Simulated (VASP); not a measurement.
A convergence study with VASP on Sn (diamond): one setting is varied, all else stays as given below, so the limit is that of these other settings. ε∞ is the independent-particle value, from interband transitions only and without spin–orbit coupling. Grey tin has no gap, so its size hangs strongly on the k-mesh and smearing, and the coarse mesh here doesn't converge it: read the table for the effect of the band count, not for the dielectric constant of grey tin.

```xyz
2
Lattice="0.0000 3.2445 3.2445 3.2445 0.0000 3.2445 3.2445 3.2445 0.0000" Properties=species:S:1:pos:R:3 pbc="T T T"
Sn     0.0000     0.0000     0.0000
Sn     1.6222     1.6222     1.6222
```

Level of theory: LDA (Ceperley-Alder, Perdew-Zunger), VASP's LDA PAW potentials (set 64) (plane waves; VASP). The tightest run used: 550 eV cut-off, 6×6×6 Γ-centred mesh, Gaussian smearing of 0.050 eV, potentials Sn_d.

Problem. The settings run are NBANDS = 15; NBANDS = 16; NBANDS = 18; NBANDS = 22; NBANDS = 30; NBANDS = 46; NBANDS = 78; NBANDS = 142. From which on does the mean ε∞ stay within 0.1  of the tightest run?

Solution. From NBANDS = 22 on: it is off by 0.09 there and by no more than 0.1 in any finer run, while NBANDS = 18 is off by 0.27.
| setting | mean ε∞ | bands | difference judged () |
|---|---|---|---|
| NBANDS = 15 | 60.61 | 15 | 3.25 |
| NBANDS = 16 | 62.52 | 16 | 1.34 |
| NBANDS = 18 | 63.59 | 18 | 0.27 |
| NBANDS = 22 | 63.77 | 22 | 0.09 |
| NBANDS = 30 | 63.82 | 30 | 0.04 |
| NBANDS = 46 | 63.86 | 46 | 0.00 |
| NBANDS = 78 | 63.88 | 78 | 0.02 |
| NBANDS = 142 | 63.86 | 142 | 0.00 |

VASP warned of too few bands at NBANDS = 15.

The compound is Sn in the diamond structure, grey tin, stable below 13 °C. The cell was not relaxed at this level.
